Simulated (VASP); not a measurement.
Here is a VASP 6.6.1 calculation.

The input INCAR:

```
SYSTEM = RaSe
ALGO     = Normal         ! electronic algorithm
EDIFF    = 1E-6           ! SCF threshold, eV
ENCUT    = 520            ! plane-wave cutoff, eV
GGA      = PE             ! functional
ISIF     = 2              ! what is computed and relaxed
ISMEAR   = 0              ! smearing method
LASPH    = .True.         ! aspherical terms in the spheres
LCHARG   = .False.        ! write CHGCAR
LREAL    = .False.        ! projectors in reciprocal space
LWAVE    = .False.        ! write WAVECAR
NBANDS   = 15             ! bands
NELM     = 100            ! most SCF steps
PREC     = Accurate       ! precision mode
SIGMA    = 0.05           ! smearing width, eV
```

KPOINTS

```
k-points
0
Gamma
  8 8 8
  0 0 0
```

Contents of POSCAR:

```
RaSe
1.0
    4.2531933555      0.0000000000      0.0000000000
    0.0000000000      4.2531933555      0.0000000000
    0.0000000000      0.0000000000      4.2531933555
Ra Se
1 1
Direct
    0.0000000000      0.0000000000      0.0000000000
    0.5000000000      0.5000000000      0.5000000000
```

Potentials or basis: VASP PAW PBE potentials, release 64 (Ra_sv, Se).

Run with:

```sh
$ cat potpaw_PBE.64/Ra_sv/POTCAR potpaw_PBE.64/Se/POTCAR > POTCAR
$ mpirun -np 1 vasp_std > vasp.out
```

Question: Predict the pressure.

Answer: -3.3 GPa.

Question: Predict the band gap on the k mesh.

Answer: 1.64 eV, indirect (least direct gap 1.74 eV).

Caveat: spin-orbit coupling is left out, which moves the levels of the heavy elements. A k mesh can miss the band edges.

Time and hardware: the PBE single point behind this (2 atoms in its input) took 38 s of wall time on one MPI rank of AMD EPYC 7R43 (Zen 3). The host was shared with other jobs, which can slow a run.
